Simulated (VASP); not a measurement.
# MgI2 (P-3m1) in VASP: single point with PBE

Aim: the single point of MgI2 with PBE.

Everything below comes from runs of VASP 6.6.1. Logs are shortened: lines on timing, memory, paths and dates and some standing lists are left out, and cuts for length are marked.

### 1 The structure

It takes space group P-3m1 (No. 164, trigonal). Conventional cell: a = 4.160 Å, b = 4.160 Å, c = 6.805 Å, α = 90.00°, β = 90.00°, γ = 120.00°. Around I (site symmetry 3m) lie 3 Mg at 2.92 Å. Mg (site symmetry -3m) is surrounded by 6 I at 2.92 Å.

The cell was built by a generator and needn't be a form met in nature.

### 2 Single point, PBE

The input, INCAR:

```
PREC     = Accurate       # precision mode
ENCUT    = 520            # plane-wave cutoff, eV
EDIFF    = 1E-6           # SCF threshold, eV
ISMEAR   = 0              # smearing method
SIGMA    = 0.01           # smearing width, eV
LREAL    = F              # projectors in reciprocal space
LASPH    = T              # aspherical terms in the spheres
NELM     = 60             # most SCF steps
ALGO     = Normal         # electronic algorithm
ISIF     = 2              # what is computed and relaxed
LWAVE    = F              # write WAVECAR
LCHARG   = F              # write CHGCAR
GGA      = PE             # functional
NBANDS   = 15             # bands
```

The input, KPOINTS:

```
regular mesh
0
Gamma
  8 8 4
```

The input, POSCAR:

```
MgI2
1.0
    4.1600000000      0.0000000000      0.0000000000
   -2.0800000000      3.6026656797      0.0000000000
    0.0000000000      0.0000000000      6.8049569175
I Mg
2 1
Direct
    0.3333333333      0.6666666667     -0.0033863184
    0.6666666667      0.3333333333      0.4859444579
    0.0000000000      0.0000000000      0.2412790698
```

Potentials or basis: VASP PAW PBE potentials, release 64 (I, Mg).

The run is started by

```sh
cat potpaw_PBE.64/I/POTCAR potpaw_PBE.64/Mg/POTCAR > POTCAR
mpirun -np 1 vasp_std > vasp.out
```

OUTCAR:

```text
PREC = Accurate
   ENCUT = 520
   EDIFF = 1E-6
   ISMEAR = 0
   LREAL = F
   LASPH = T
   NELM = 60
   ISIF = 2
   GGA = PE

 ion  position               nearest neighbor table
   1  0.333  0.667  0.997-   3 2.92   3 2.92   3 2.92
   2  0.667  0.333  0.486-   3 2.92   3 2.92   3 2.92
   3  0.000  0.000  0.241-   2 2.92   2 2.92   2 2.92   1 2.92   1 2.92   1 2.92

  LATTYP: Found a hexagonal cell.
 ALAT       =     4.1600000000
 C/A-ratio  =     1.6358069513

  Lattice vectors:

 A1 = (   4.1600000000,   0.0000000000,   0.0000000000)
 A2 = (  -2.0800000000,   3.6026656797,   0.0000000000)
 A3 = (   0.0000000000,   0.0000000000,   6.8049569175)

Analysis of symmetry for initial positions (statically):
=====================================================================
 Subroutine PRICEL returns:
 Original cell was already a primitive cell.

 Routine SETGRP: Setting up the symmetry group for a
 hexagonal supercell.

 Subroutine GETGRP returns: Found 12 space group operations
 (whereof  6 operations were pure point group operations)
 out of a pool of 24 trial point group operations.

The static configuration has the point symmetry C_3v.
 The point group associated with its full space group is D_3d.

Analysis of symmetry for dynamics (positions and initial velocities):
=====================================================================
 Subroutine PRICEL returns:
 Original cell was already a primitive cell.

 Routine SETGRP: Setting up the symmetry group for a
 hexagonal supercell.

 Subroutine GETGRP returns: Found 12 space group operations
 (whereof  6 operations were pure point group operations)
 out of a pool of 24 trial point group operations.

The dynamic configuration has the point symmetry C_3v.
 The point group associated with its full space group is D_3d.

 Subroutine INISYM returns: Found 12 space group operations
 (whereof  6 operations are pure point group operations),
 and found     1 'primitive' translations

----------------------------------------------------------------------------------------

                                     Primitive cell

  volume of cell :     101.9865

  direct lattice vectors                    reciprocal lattice vectors
     4.160000000  0.000000000  0.000000000     0.240384615  0.138786122  0.000000000
    -2.080000000  3.602665680  0.000000000     0.000000000  0.277572245  0.000000000
     0.000000000  0.000000000  6.804956918     0.000000000  0.000000000  0.146951702

  length of vectors
     4.160000000  4.160000000  6.804956918     0.277572245  0.277572245  0.146951702

  position of ions in fractional coordinates (direct lattice)
     0.333333333  0.666666667  0.996613682
     0.666666667  0.333333333  0.485944458
     0.000000000  0.000000000  0.241279070

  ion indices of the primitive-cell ions
   primitive index   ion index
                 1           1
                 2           2
                 3           3

----------------------------------------------------------------------------------------

 KPOINTS: regular mesh

Automatic generation of k-mesh.
 Grid dimensions read from file:
 generate k-points for:    8    8    4

 Generating k-lattice:

  Cartesian coordinates                     Fractional coordinates (reciprocal lattice)
     0.030048077  0.017348265  0.000000000     0.125000000  0.000000000  0.000000000
     0.000000000  0.034696531  0.000000000     0.000000000  0.125000000  0.000000000
     0.000000000  0.000000000  0.036737925     0.000000000  0.000000000  0.250000000

  Length of vectors
     0.034696531  0.034696531  0.036737925

  Shift w.r.t. Gamma in fractional coordinates (k-lattice)
     0.000000000  0.000000000  0.000000000

 Subroutine IBZKPT returns following result:
 ===========================================

 Found     35 irreducible k-points:

 Following reciprocal coordinates:
            Coordinates               Weight
  0.000000  0.000000  0.000000      1.000000
  0.125000 -0.000000  0.000000      6.000000
  0.250000 -0.000000  0.000000      6.000000
  0.375000  0.000000  0.000000      6.000000
  0.500000 -0.000000  0.000000      3.000000
  0.125000  0.125000  0.000000      6.000000
[... 16 lines left out ...]
 -0.125000  0.500000  0.250000     12.000000
  0.250000  0.250000  0.250000     12.000000
 [... further k-points ...]
   k-points           NKPTS =     35   k-points in BZ     NKDIM =     35   number of bands    NBANDS=     15
   number of dos      NEDOS =    301   number of ions     NIONS =      3
   total plane-waves  NPLWV =  55296
   dimension x,y,z NGX =    32 NGY =   32 NGZ =   54
   dimension x,y,z NGXF=    64 NGYF=   64 NGZF=  108
   ions per type =               2   1
   NGX,Y,Z   is equivalent  to a cutoff of  12.79, 12.79, 13.19 a.u.
   NGXF,Y,Z  is equivalent  to a cutoff of  25.58, 25.58, 26.38 a.u.
 SYSTEM =  unknown system
   PREC   = accura    normal or accurate (medium, high low for compatibility)
   ISTART =      0    job   : 0-new  1-cont  2-samecut
   ICHARG =      2    charge: 1-file 2-atom 10-const
   ISPIN  =      1    spin polarized calculation?
   LNONCOLLINEAR =      F non collinear calculations
   LSORBIT =      F    spin-orbit coupling
   LASPH  =      T    aspherical Exc in radial PAW
   ENCUT  =  520.0 eV  38.22 Ry    6.18 a.u.   7.73  7.73 12.65*2*pi/ulx,y,z
   NELM   =     60;   NELMIN=  2; NELMDL= -5     # of ELM steps
   EDIFF  = 0.1E-05   stopping-criterion for ELM
   LREAL  =      F    real-space projection
   EDIFFG = 0.1E-04   stopping-criterion for IOM
   NSW    =      0    number of steps for IOM
   IBRION =     -1    ionic relax: 0-MD 1-quasi-New 2-CG
   NFREE  =      0    steps in history (QN), initial steepest desc. (CG)
   ISIF   =      2    stress and relaxation
   ISYM   =      2    0-nonsym 1-usesym 2-fastsym
   POTIM  = 0.5000    time-step for ionic-motion
   TEBEG  =    0.0;   TEEND  =   0.0 temperature during run
   PSTRESS=    0.0 pullay stress
   NELECT =      16.0000    total number of electrons
   NUPDOWN=      -1.0000    fix difference up-down
   EMIN   =  10.00;   EMAX   =-10.00  energy-range for DOS
   EFERMI =   0.00;   METHOD = LEGACY
   ISMEAR =     0;   SIGMA  =   0.01  broadening in eV -4-tet -1-fermi 0-gaus
   EFERMI_NEDOS =   21; number of points for ismear=-14 and -15
   IALGO  =     38    algorithm
   IMIX   =      4    mixing-type and parameters
     AMIX     =   0.40;   BMIX     =  1.00
     AMIX_MAG =   1.60;   BMIX_MAG =  1.00
  volume/ion in A,a.u.               =      34.00       229.41
  Fermi-wavevector in a.u.,A,eV,Ry     =   0.882946  1.668525 10.607005  0.779593
  Thomas-Fermi vector in A             =   2.003645
   LORBIT       =      0    0 simple, 1 ext, 2 COOP (PROOUT), +10 PAW based schemes
   GGA     = PE    functional components
   LHFCALC =     F    Hartree Fock is set to
   AEXX    =    0.0000 exact exchange contribution
   IVDW    =     0    specifies the selected vdW correction
   LEPSILON=     F    determine dielectric tensor
   LRPA    =     F    only Hartree local field effects (RPA)
 non-spin polarized calculation
 Gauss-broadening in eV      SIGMA  =   0.01
  energy-cutoff  :      520.00
  volume of cell :      101.99
 maximum number of plane-waves:      2798
 NGX is ok and might be reduce to    32
   NGX = 15   NGY = 15   NGZ = 25

 number of electron      15.9999999 magnetization

 Free energy of the ion-electron system (eV)
  ---------------------------------------------------
  ext. energy  EPLUGINS =         0.00000000
  ---------------------------------------------------
  free energy    TOTEN  =        -7.69143243 eV

  energy without entropy =       -7.69143243  energy(sigma->0) =       -7.69143243

 E-fermi :   2.4787     XC(G=0):  -8.2463

 val. band max:        2.4200807970   @ k =   0.0000   0.0000   0.0000
 cond. band min:       5.8746779260   @ k =   0.5000  -0.0000   0.2500
 fundamental gap:      3.4545971290
 Fermi energy:         2.4787443007

 k-point     1 :       0.0000    0.0000    0.0000
  band No.  band energies     occupation
      1      -9.7187      2.00000
      2      -8.9877      2.00000
      3      -1.1936      2.00000
      4       1.8869      2.00000
      5       1.8869      2.00000
      6       2.2809      2.00000
      7       2.2809      2.00000
      8       2.4201      2.00000
      9       6.0414      0.00000
     10       7.1090      0.00000
     11       9.0402      0.00000
     12       9.0402      0.00000
     13       9.8988      0.00000
     14      10.5098      0.00000
     15      10.5098      0.00000

 k-point     2 :       0.1250   -0.0000    0.0000
  band No.  band energies     occupation
      1      -9.6378      2.00000
      2      -8.9470      2.00000
      3      -1.0796      2.00000
      4       1.2738      2.00000
      5       1.6916      2.00000
      6       1.7373      2.00000
      7       2.2615      2.00000
      8       2.3590      2.00000
      9       6.6603      0.00000
     10       7.6550      0.00000
     11       8.4822      0.00000
     12       9.2739      0.00000
     13       9.8467      0.00000
     14      10.3799      0.00000
     15      10.7424      0.00000

 k-point     3 :       0.2500   -0.0000    0.0000
  band No.  band energies     occupation
      1      -9.4217      2.00000
      2      -8.8540      2.00000
      3      -0.8068      2.00000
      4       0.1846      2.00000
      5       0.8268      2.00000
      6       1.3393      2.00000
      7       2.1341      2.00000
      8       2.1433      2.00000
      9       6.8314      0.00000
     10       7.8217      0.00000
     11       8.7049      0.00000
     12       9.4969      0.00000
     13       9.5319      0.00000
     14      10.3732      0.00000
     15      11.3825      0.00000

 k-point     4 :       0.3750    0.0000    0.0000
  band No.  band energies     occupation
      1      -9.1551      2.00000
      2      -8.7857      2.00000
      3      -0.9541      2.00000
      4      -0.2933      2.00000
      5       0.3265      2.00000
      6       1.0603      2.00000
      7       1.7513      2.00000
      8       1.9793      2.00000
      9       6.2285      0.00000
     10       7.7794      0.00000
     11       8.1002      0.00000
     12       9.3555      0.00000
     13      10.1760      0.00000
     14      11.3260      0.00000
     15      11.8375      0.00000
[... 307 lines left out ...]
 k-point    22 :       0.3750    0.1250    0.2500
  band No.  band energies     occupation
      1      -8.9901      2.00000
      2      -8.8040      2.00000
      3      -1.1817      2.00000
      4      -0.4534      2.00000
      5       0.4611      2.00000
      6       1.0300      2.00000
      7       1.3156      2.00000
      8       1.8139      2.00000
      9       6.2571      0.00000
     10       8.0436      0.00000
     11       8.7324      0.00000
     12       9.0046      0.00000
     13       9.5821      0.00000
     14      11.4857      0.00000
     15      11.9601      0.00000

 k-point    23 :      -0.1250    0.5000    0.2500
  band No.  band energies     occupation
      1      -8.9873      2.00000
      2      -8.8072      2.00000
      3      -1.1010      2.00000
      4      -0.5892      2.00000
      5       0.5869      2.00000
      6       0.8382      2.00000
      7       1.4773      2.00000
      8       1.7764      2.00000
      9       6.3794      0.00000
     10       7.8506      0.00000
     11       8.6434      0.00000
     12       9.0594      0.00000
     13       9.4559      0.00000
     14      11.5796      0.00000
     15      12.4517      0.00000

 k-point    24 :       0.2500    0.2500    0.2500
  band No.  band energies     occupation
      1      -8.9976      2.00000
      2      -8.7986      2.00000
      3      -0.9194      2.00000
      4      -0.3955      2.00000
      5       0.2332      2.00000
      6       0.7699      2.00000
      7       1.1841      2.00000
      8       1.8411      2.00000
      9       6.7569      0.00000
     10       8.3004      0.00000
     11       9.1611      0.00000
     12       9.4885      0.00000
     13       9.9477      0.00000
     14      10.1194      0.00000
     15      11.2788      0.00000

 [... further k-points ...]
[... 5 lines left out ...]
  --------------------------------------------------------------------------------------
  -------------------------------------------------------------------------------------
  Total        0.6413041      0.6413041      0.8888531      0.0000000      0.0000000      0.0000000
  in kB       10.0746960     10.0746960     13.9636165      0.0000000      0.0000000      0.0000000
  external PRESSURE =      11.3710028 kB  Pullay stress =       0.0000000 kB

 VOLUME and BASIS-vectors are now :
 -----------------------------------------------------------------------------
  energy-cutoff  :      520.00
  volume of cell :      101.99
      direct lattice vectors                 reciprocal lattice vectors
     4.160000000  0.000000000  0.000000000     0.240384615  0.138786122  0.000000000
    -2.080000000  3.602665680  0.000000000     0.000000000  0.277572245  0.000000000
     0.000000000  0.000000000  6.804956918     0.000000000  0.000000000  0.146951702

 POSITION                                       TOTAL-FORCE (eV/Angst)
 -----------------------------------------------------------------------------------
     -0.00000      2.40178      6.78191        -0.000000      0.000000      0.009910
      2.08000      1.20089      3.30683         0.000000     -0.000000     -0.009910
      0.00000      0.00000      1.64189         0.000000      0.000000      0.000000
 -----------------------------------------------------------------------------------
    total drift:                               -0.000000     -0.000000     -0.000001

  FREE ENERGIE OF THE ION-ELECTRON SYSTEM (eV)
  ---------------------------------------------------
  free  energy   TOTEN  =        -7.6914324304 eV

  energy  without entropy=       -7.6914324304  energy(sigma->0) =       -7.69143243
```

Wall time 43 s (1 thread of Intel Xeon Platinum 8488C (Sapphire Rapids), shared host); peak memory 0.25 GiB.

Results:

```yaml
Free_energy: -7.6914 eV
Pressure: 1.1 GPa
Largest_force: 0.010 eV/Å
Band_gap_on_the_k_mesh: 3.45 eV, indirect (least direct gap 3.62 eV)
```

Forces in eV/Å, atoms in the order of the input:
```
I    0.000  0.000  0.010
I    0.000  0.000 -0.010
Mg   0.000  0.000  0.000
```

Stress tensor (GPa, compression positive):
```
1.01 0.00 0.00
0.00 1.01 0.00
0.00 0.00 1.40
```

Levels at points of the mesh, in eV from the valence-band top:
```csv
k point,band 4,band 5,band 6,band 7,band 8,band 9,band 10,band 11,band 12,band 13
"(0.00, 0.00, 0.00)",-0.53,-0.53,-0.14,-0.14,0.00,3.62,4.69,6.62,6.62,7.48
"(0.50, 0.00, 0.00)",-2.85,-1.95,-1.46,-0.97,-0.51,3.57,5.26,5.45,6.85,8.00
"(0.00, 0.00, 0.50)",-1.53,-0.42,-0.42,-0.26,-0.26,4.59,4.79,6.42,6.42,7.72
"(0.50, 0.00, 0.50)",-3.27,-1.27,-1.16,-0.85,-0.78,3.48,5.15,5.65,6.01,7.67
```

Caveat: spin-orbit coupling is left out, which moves the levels of the heavy elements; this functional lacks dispersion, which binds the layers, so the pressure and a relaxed spacing across them are unreliable. A k mesh can miss the band edges.
